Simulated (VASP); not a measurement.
Calculation: LDA (Ceperley-Alder, Perdew-Zunger), VASP's LDA PAW potentials (set 64) (plane waves; VASP).

VASP ran on this input.

**POSCAR**
```
NaCl
1
    0.0000000000     2.3422394947     2.3422394947
    2.3422394947    -0.0000000000     2.3422394947
    2.3422394947     2.3422394947     0.0000000000
Na Cl
1 1
Direct
  0.0000000000   0.0000000000   0.0000000000
  0.5000000000   0.5000000000   0.5000000000
```

**KPOINTS**
```
Automatic mesh
0
Gamma
10 10 10
0 0 0
```

### INCAR
```
ALGO = Normal
EDIFF = 1E-6
EDIFFG = -0.02
ENCUT = 500
IBRION = 2
ISIF = 3
ISMEAR = 0
LASPH = .True.
LCHARG = .False.
LREAL = .False.
LWAVE = .False.
NELM = 100
NSW = 40
PREC = Accurate
PSTRESS = 450
SIGMA = 0.05
SYSTEM = NaCl
```

POTCAR, in this order: Na_pv Cl (LDA.64 set). Program: vasp_std.

Output

### OUTCAR
```
 ion  position               nearest neighbor table
   1  0.000  0.000  0.000-   2 2.34   2 2.34   2 2.34   2 2.34   2 2.34   2 2.34
   2  0.500  0.500  0.500-   1 2.34   1 2.34   1 2.34   1 2.34   1 2.34   1 2.34
  LATTYP: Found a face centered cubic cell.
 ALAT       =     4.6844789894
 Subroutine PRICEL returns:
 Original cell was already a primitive cell.
 Subroutine GETGRP returns: Found 48 space group operations
The static configuration has the point symmetry O_h .
The dynamic configuration has the point symmetry O_h .
 Subroutine INISYM returns: Found 48 space group operations
 Subroutine IBZKPT returns following result:
 Found     47 irreducible k-points:

 Following reciprocal coordinates:
            Coordinates               Weight
  0.000000  0.000000  0.000000      1.000000
  0.100000  0.000000  0.000000      8.000000
  0.200000  0.000000  0.000000      8.000000
  0.300000  0.000000  0.000000      8.000000
  0.400000  0.000000  0.000000      8.000000
  0.500000  0.000000  0.000000      4.000000
  0.100000  0.100000  0.000000      6.000000
  0.200000  0.100000  0.000000     24.000000
  0.300000  0.100000  0.000000     24.000000
...
```

OSZICAR:
```
       N       E                     dE             d eps       ncg     rms          rms(c)
DAV:   1     0.102497757431E+03    0.10250E+03   -0.75904E+03  1040   0.143E+03
DAV:   2    -0.170453318509E+00   -0.10267E+03   -0.96497E+02  1104   0.335E+02
DAV:   3    -0.619095097721E+01   -0.60205E+01   -0.59888E+01  1265   0.784E+01
DAV:   4    -0.627867983199E+01   -0.87729E-01   -0.87670E-01  1257   0.969E+00
DAV:   5    -0.628018845090E+01   -0.15086E-02   -0.15085E-02  1275   0.126E+00    0.339E+00
DAV:   6    -0.606864356960E+01    0.21154E+00   -0.31874E-01  1268   0.598E+00    0.253E+00
DAV:   7    -0.603276483568E+01    0.35879E-01   -0.97520E-02  1175   0.313E+00    0.141E+00
DAV:   8    -0.603045259269E+01    0.23122E-02   -0.47292E-03  1193   0.906E-01    0.136E-01
DAV:   9    -0.603040941847E+01    0.43174E-04   -0.16714E-04  1312   0.283E-01    0.243E-02
DAV:  10    -0.603040829422E+01    0.11243E-05   -0.19840E-05  1300   0.107E-01    0.861E-03
DAV:  11    -0.603040849555E+01   -0.20133E-06   -0.40381E-06  1111   0.337E-02
   1 F= 0.11877402E+01 E0= 0.11877402E+01  d E =0.118774E+01
       N       E                     dE             d eps       ncg     rms          rms(c)
DAV:   1    -0.599004857361E+01    0.40360E-01   -0.59202E-02  1193   0.448E+00    0.342E-01
DAV:   2    -0.598809588640E+01    0.19527E-02   -0.25913E-03  1139   0.693E-01    0.146E-01
DAV:   3    -0.598759371352E+01    0.50217E-03   -0.97801E-04  1172   0.437E-01    0.682E-02
DAV:   4    -0.598755111747E+01    0.42596E-04   -0.40695E-05  1239   0.811E-02    0.697E-03
DAV:   5    -0.598755001930E+01    0.10982E-05   -0.46565E-06  1145   0.192E-02    0.379E-03
DAV:   6    -0.598754997425E+01    0.45049E-07   -0.94222E-08   565   0.464E-03
   2 F= 0.11878235E+01 E0= 0.11878235E+01  d E =0.832594E-04
       N       E                     dE             d eps       ncg     rms          rms(c)
DAV:   1    -0.601268700290E+01   -0.25137E-01   -0.18908E-02  1190   0.256E+00    0.192E-01
DAV:   2    -0.601206272685E+01    0.62428E-03   -0.83645E-04  1139   0.391E-01    0.826E-02
DAV:   3    -0.601190236412E+01    0.16036E-03   -0.31167E-04  1169   0.246E-01    0.381E-02
DAV:   4    -0.601188873542E+01    0.13629E-04   -0.12668E-05  1255   0.453E-02    0.397E-03
DAV:   5    -0.601188837519E+01    0.36023E-06   -0.12796E-06   619   0.104E-02
   3 F= 0.11876352E+01 E0= 0.11876352E+01  d E =-.105048E-03
```

File OUTCAR:
```
------------------------ aborting loop because EDIFF is reached ----------------------------------------
  FORCE on cell =-STRESS in cart. coord.  units (eV):
  Direction    XX          YY          ZZ          XY          YZ          ZX
  --------------------------------------------------------------------------------------
  Total        7.1936442      7.1936442      7.1936442      0.0000000      0.0000000      0.0000000
  in kB      449.6325140    449.6325140    449.6325140      0.0000000      0.0000000      0.0000000
  external PRESSURE =      -0.3674860 kB  Pullay stress =     450.0000000 kB
  volume of cell :       25.63
      direct lattice vectors                 reciprocal lattice vectors
     0.000000000  2.340223180  2.340223180    -0.213654836  0.213654836  0.213654836
     2.340223180  0.000000000  2.340223180     0.213654836 -0.213654836  0.213654836
     2.340223180  2.340223180 -0.000000000     0.213654836  0.213654836 -0.213654836
  FREE ENERGIE OF THE ION-ELECTRON SYSTEM (eV)
  ---------------------------------------------------
  free  energy   TOTEN  =        -6.0118883752 eV

  energy  without entropy=       -6.0118883752  energy(sigma->0) =       -6.01188838
  enthalpy is  TOTEN    =         1.1876351833 eV   P V=        7.1995235585

 reached required accuracy - stopping structural energy minimisation
```
(Selected blocks of OUTCAR.)

CONTCAR:
```
NaCl
   1.00000000000000
     0.0000000000000000    2.3402231798350521    2.3402231798350521
     2.3402231798350521    0.0000000000000000    2.3402231798350521
     2.3402231798350521    2.3402231798350521   -0.0000000000000000
  Na              Cl
     1     1
Direct
     0.0000000000000000    0.0000000000000000    0.0000000000000000
     0.5000000000000000    0.5000000000000000    0.5000000000000000
```

OUTCAR:
```
 val. band max:        3.9219582865   @ k =   0.0000   0.0000   0.0000

 cond. band min:      10.2496938218   @ k =   0.5000   0.5000   0.0000


 Fermi energy:         4.1281240104

 k-point     1 :       0.0000    0.0000    0.0000
  band No.  band energies     occupation
      1     -16.7349      2.00000
      2     -16.7349      2.00000
      3     -16.7349      2.00000
      4     -10.8923      2.00000
      5       3.9220      2.00000
      6       3.9220      2.00000
      7       3.9220      2.00000
      8      11.9280      0.00000
      9      14.6755      0.00000
     10      14.6755      0.00000
     11      14.6755      0.00000

 k-point     2 :       0.1000    0.0000    0.0000
  band No.  band energies     occupation
      1     -16.7739      2.00000
      2     -16.7364      2.00000
      3     -16.7364      2.00000
      4     -10.7529      2.00000
      5       3.3635      2.00000
      6       3.8276      2.00000
      7       3.8276      2.00000
      8      12.3758      0.00000
      9      14.3711      0.00000
     10      14.9281      0.00000
     11      14.9281      0.00000

 k-point     3 :       0.2000    0.0000    0.0000
  band No.  band energies     occupation
      1     -16.8707      2.00000
      2     -16.7403      2.00000
      3     -16.7403      2.00000
      4     -10.3747      2.00000
      5       2.1116      2.00000
      6       3.5940      2.00000
      7       3.5940      2.00000
      8      12.5075      0.00000
      9      14.9431      0.00000
     10      15.4552      0.00000
     11      15.4552      0.00000

 k-point     4 :       0.3000    0.0000    0.0000
  band No.  band energies     occupation
      1     -16.9812      2.00000
      2     -16.7451      2.00000
      3     -16.7451      2.00000
      4      -9.8706      2.00000
      5       0.7778      2.00000
      6       3.3277      2.00000
      7       3.3277      2.00000
      8      12.0022      0.00000
      9      15.7062      0.00000
...
```

The compound is NaCl in the rock salt structure. This run relaxes it under an external pressure of 45 GPa, where NaCl's stable phase is the CsCl structure, so rock salt is held here outside its range of stability. Symmetry was kept, so distortions that lower it aren't found.
